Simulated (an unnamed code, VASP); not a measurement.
# W (W wire along [100], 3 atoms a period) in two plane-wave programs, part 2 of 2

Wanted: the spread between two codes on one cell, functional and k mesh. Of the first pair: The structure shown is the start of the unnamed-code relaxation below; VASP solves that cell, so the two are compared at the walk's first step.

VASP 6.6.1 and the unnamed code.

So far: The starting structure; the unnamed code: relaxation, PBE; VASP: single point, PBE, start cell, pair 1.

## 3. VASP: single point, PBE, start cell, pair 1 (continued)

Level of this step: PBE; plane waves and PAW (W) (VASP).

Numbers of over 12 decimals in the logs are rounded to 6 here.

Parts of OUTCAR (step 3):

```text
ion  position               nearest neighbor table
   1  0.500  0.405  0.000-   2 2.75   3 2.75   2 2.75   3 2.75
   2  0.341  0.595  0.500-   1 2.75   1 2.75   3 3.17
   3  0.659  0.595  0.500-   1 2.75   1 2.75   2 3.17

  LATTYP: Found a simple orthorhombic cell.
 ALAT       =     3.1700000000
 B/A-ratio  =     2.6451104101
 C/A-ratio  =     3.1451104101

 Subroutine GETGRP returns: Found  4 space group operations
 (whereof  4 operations were pure point group operations)

The static configuration has the point symmetry C_2v.

 Found     14 irreducible k-points:

   k-points           NKPTS =     14   k-points in BZ     NKDIM =     14   number of bands    NBANDS=     15

   dimension x,y,z NGX =    80 NGY =   64 NGZ =   24
   dimension x,y,z NGXF=   160 NGYF=  128 NGZF=   48

   ENCUT  =  520.0 eV  38.22 Ry    6.18 a.u.  18.54 15.59  5.89*2*pi/ulx,y,z

   NELECT =      18.0000    total number of electrons

 k-points in reciprocal lattice and weights: Automatic mesh
   0.00000000  0.00000000  0.00000000       0.038
   0.00000000  0.00000000  0.03846154       0.077
   0.00000000  0.00000000  0.07692308       0.077
   0.00000000  0.00000000  0.11538462       0.077
   0.00000000  0.00000000  0.15384615       0.077
   0.00000000  0.00000000  0.19230769       0.077
   0.00000000  0.00000000  0.23076923       0.077
   0.00000000  0.00000000  0.26923077       0.077
   0.00000000  0.00000000  0.30769231       0.077
[...]
0.00000000  0.00000000  0.46153846       0.077
   0.00000000  0.00000000  0.50000000       0.038

 average (electrostatic) potential at core
       1 -47.7319       2 -47.7281       3 -47.7281

 E-fermi :  -1.8379

 k-point     1 :       0.0000    0.0000    0.0000
  band No.  band energies     occupation
    ...
      6      -2.5613      2.00000
      7      -2.5031      2.00000
      8      -2.1874      1.99816
      9      -2.0434      1.96773
     10      -2.0037      1.92995
     11      -1.3716      0.00018
     12      -1.2860      0.00003
     13      -1.1711      0.00000
     14      -0.6203      0.00000
     15      -0.4459      0.00000

 k-point     2 :       0.0000    0.0000    0.0385
  band No.  band energies     occupation
    ...
      6      -2.6391      2.00000
      7      -2.6156      2.00000
      8      -2.1505      1.99616
      9      -1.9766      1.88252
     10      -1.9158      1.65248
     11      -1.3715      0.00018
     12      -1.3385      0.00009
     13      -1.1605      0.00000
     14      -0.6047      0.00000
     15      -0.4305      0.00000

 k-point     3 :       0.0000    0.0000    0.0769
  band No.  band energies     occupation
    ...
      5      -2.8429      2.00000
      6      -2.8045      2.00000
      7      -2.6365      2.00000
      8      -2.0972      1.98888
      9      -1.9102      1.61906
     10      -1.6795      0.08090
     11      -1.4784      0.00151
     12      -1.3688      0.00017
     13      -1.1109      0.00000
     14      -0.5611      0.00000
    ...

  Total      -14.6945287     -8.6238791    -17.9329161      0.0000000      0.0000000      0.0000000
  in kB      -88.8400423    -52.1381664   -108.4186542      0.0000000      0.0000000      0.0000000
  external PRESSURE =     -83.1322876 kB  Pullay stress =       0.0000000 kB

  energy-cutoff  :      520.00
  volume of cell :      265.01
      direct lattice vectors                 reciprocal lattice vectors
     9.970000000  0.000000000  0.000000000     0.100300903  0.000000000  0.000000000
     0.000000000  8.385000000  0.000000000     0.000000000  0.119260584  0.000000000
     0.000000000  0.000000000  3.170000000     0.000000000  0.000000000  0.315457413

 POSITION                                       TOTAL-FORCE (eV/Angst)
 -----------------------------------------------------------------------------------
      4.98500      3.40000      0.00000         0.000000      5.308719      0.000000
      3.40000      4.98500      1.58500         4.635103     -2.654360      0.000000
      6.57000      4.98500      1.58500        -4.635103     -2.654360     -0.000000
 -----------------------------------------------------------------------------------
    total drift:                                0.000000     -0.000935      0.000000

  FREE ENERGIE OF THE ION-ELECTRON SYSTEM (eV)
  ---------------------------------------------------
  free  energy   TOTEN  =       -26.2983101328 eV

  energy  without entropy=      -26.2367281126  energy(sigma->0) =      -26.26751912

 total charge
# of ion       s       p       d       tot
------------------------------------------
    1        0.658   0.331   3.866   4.855
    2        0.642   0.205   3.792   4.639
    3        0.642   0.205   3.792   4.639
--------------------------------------------------
tot          1.942   0.740  11.451  14.133

[... 3 further parts left out ...]
```

## 4. Side by side

Known differences besides the potentials themselves: the data sets hold 42 valence electrons in the unnamed code (on its default PAW (the set named soft_2) files) and 18 in VASP; the cutoff is 420 eV in the unnamed code and 520 eV in VASP. Total energies have different zeros and are not compared.

Forces (eV/Å; atoms numbered as in POSCAR):

```csv
atom,"unnamed code x, y, z","VASP x, y, z"
W1,"0.000, 5.045, 0.000","0.000, 5.309, 0.000"
W2,"4.488, -2.523, 0.000","4.635, -2.654, 0.000"
W3,"-4.488, -2.523, 0.000","-4.635, -2.654, 0.000"
```

The forces differ by 128 meV/Å r.m.s., which is 4.2 % of the r.m.s. force of 3.078 eV/Å (both taken over all components).

## 5. The unnamed code: relaxation, PBE

This run makes the geometry at which the two programs are then compared. The cell compared in this pair holds 213.14 Å³, against 265.01 Å³ for the pair before.

The structure compared here is the end of the unnamed-code relaxation.

This is the run of step 2 again, met here at its other cell.

## 6. VASP: single point, PBE, cell relaxed in part, pair 2

The same cell, functional, mesh and smearing now go to VASP, with its own data sets.

INCAR reads:

```
SYSTEM = W
PREC = Accurate
ENCUT = 600
EDIFF = 1E-06
NELM = 120
ISMEAR = -1
SIGMA = 0.05
LREAL = .FALSE.
ALGO = Normal
GGA = PE
NBANDS = 15
LASPH = .TRUE.
LORBIT = 11
LWAVE = .FALSE.
LCHARG = .FALSE.
ISIF = 2
GGA_COMPAT = .FALSE.
```

POSCAR reads:

```
W
1.0
    9.9700000000      0.0000000000      0.0000000000
    0.0000000000      8.3850000000      0.0000000000
    0.0000000000      0.0000000000      2.5495354395
W
3
Direct
    0.5000000000      0.3742644042      0.0000000000
    0.3747250949      0.6101248044      0.5000000000
    0.6252749051      0.6101248044      0.5000000000
```

KPOINTS reads:

```
Automatic mesh
0
Gamma
1 1 26
0 0 0
```

PAW data sets: W (PBE family, release 64).

Command:

```bash
$ mpirun -np 1 vasp_std
```

The log of the run:

```text
[... set-up lines as in an earlier step ...]
 entering main loop
       N       E                     dE             d eps       ncg     rms          rms(c)
DAV:   1     0.836532873195E+02    0.83653E+02   -0.62562E+03   420   0.978E+02
DAV:   2    -0.193636138231E+02   -0.10302E+03   -0.94129E+02   674   0.161E+02
DAV:   3    -0.326465947106E+02   -0.13283E+02   -0.12797E+02   603   0.645E+01
DAV:   4    -0.331265042435E+02   -0.47991E+00   -0.47353E+00   678   0.122E+01
[...]
DAV:  15    -0.301100426664E+02   -0.16307E-03   -0.63390E-05   500   0.495E-02    0.801E-03
DAV:  16    -0.301100593410E+02   -0.16675E-04   -0.16330E-05   484   0.287E-02    0.402E-03
DAV:  17    -0.301100591560E+02    0.18509E-06   -0.19374E-06   495   0.867E-03
   1 F= -.30110059E+02 E0= -.30096002E+02  d E =-.281143E-01
```

From OUTCAR (step 6):

```text
  Total       -0.8988985     -0.3319580     -1.5680464      0.0000000      0.0000000      0.0000000
  in kB       -6.7571250     -2.4953669    -11.7871883      0.0000000      0.0000000      0.0000000
  external PRESSURE =      -7.0132268 kB  Pullay stress =       0.0000000 kB

 POSITION                                       TOTAL-FORCE (eV/Angst)
 -----------------------------------------------------------------------------------
      4.98500      3.13821      0.00000         0.000000      0.282866      0.000000
      3.73601      5.11590      1.27477         0.368607     -0.141433      0.000000
      6.23399      5.11590      1.27477        -0.368607     -0.141433      0.000000
 -----------------------------------------------------------------------------------
    total drift:                                0.000000      0.000310      0.000000

  FREE ENERGIE OF THE ION-ELECTRON SYSTEM (eV)
  ---------------------------------------------------
  free  energy   TOTEN  =       -30.1100591560 eV

  energy  without entropy=      -30.0819448196  energy(sigma->0) =      -30.09600199

[... 1 part as in an earlier step ...]

[... 2 further parts left out ...]
[key lines of the parts left out:]
E-fermi :  -1.6117
```

## 7. Comparison

What differs besides the data sets and the points named for the pairs above, as far as they apply: the data sets hold 42 valence electrons in the unnamed code (on its default PAW (the set named soft_2) files) and 18 in VASP; the cutoff is 420 eV in the unnamed code and 600 eV in VASP; the unnamed code's pressure holds a Pulay correction, VASP's none. Total energies have different zeros and are not compared.

The two programs side by side:

```csv
quantity,unnamed code,VASP,difference
pressure (GPa),0.06,-0.70,+0.76
```

Forces (eV/Å; atoms numbered as in POSCAR):

```csv
atom,"unnamed code x, y, z","VASP x, y, z"
W1,"0.000, 0.000, 0.000","0.000, 0.283, 0.000"
W2,"-0.002, 0.000, 0.000","0.369, -0.141, 0.000"
W3,"0.002, 0.000, 0.000","-0.369, -0.141, 0.000"
```

The forces differ by 209 meV/Å r.m.s., where the r.m.s. force is 0.001 eV/Å in the unnamed code and 0.209 eV/Å in VASP: the atoms lie near their places of rest in the unnamed code, so a percentage would say little (all taken over all components).

## 8. What came out

| Quantity | Value |
| --- | --- |
| r.m.s. force difference (single point, PBE, start cell, pair 1) | 4.2 % of the r.m.s. force |
| r.m.s. force difference (single point, PBE, cell relaxed in part, pair 2) | 100 % of the r.m.s. force |
| difference in pressure (single point, PBE, cell relaxed in part, pair 2) | 0.76 GPa |

What this shows: The r.m.s. force difference is 100 % of the r.m.s. force (single point, PBE, cell relaxed in part, pair 2), beyond the 3 % picked in this series as the mark of a large difference. The data sets hold unlike numbers of valence electrons (42 in the unnamed code and 18 in VASP), so part of the differences may come from the potentials. What causes the difference of the single point, PBE, start cell, pair 1 pair stays open here. What causes the difference of the single point, PBE, cell relaxed in part, pair 2 pair stays open here. Such differences can come from data sets, numerical settings and the points named under the comparisons, not from the functional's error against experiment.

[Lines on the potential files, build, host, timing and source positions are cut from VASP's logs without a mark.]

[Logs are printed without paths, hosts, clocks, repeated set-up lines and the standing remarks that a program may print on its own settings, such as how far it seeks lower states.]

[Hosts, paths, dates, database ids (printed as entryN), source tags and the programs' standing remarks are cut or masked in the printed files.]

[VASP runs that did not converge can be left out without a line of their own.]
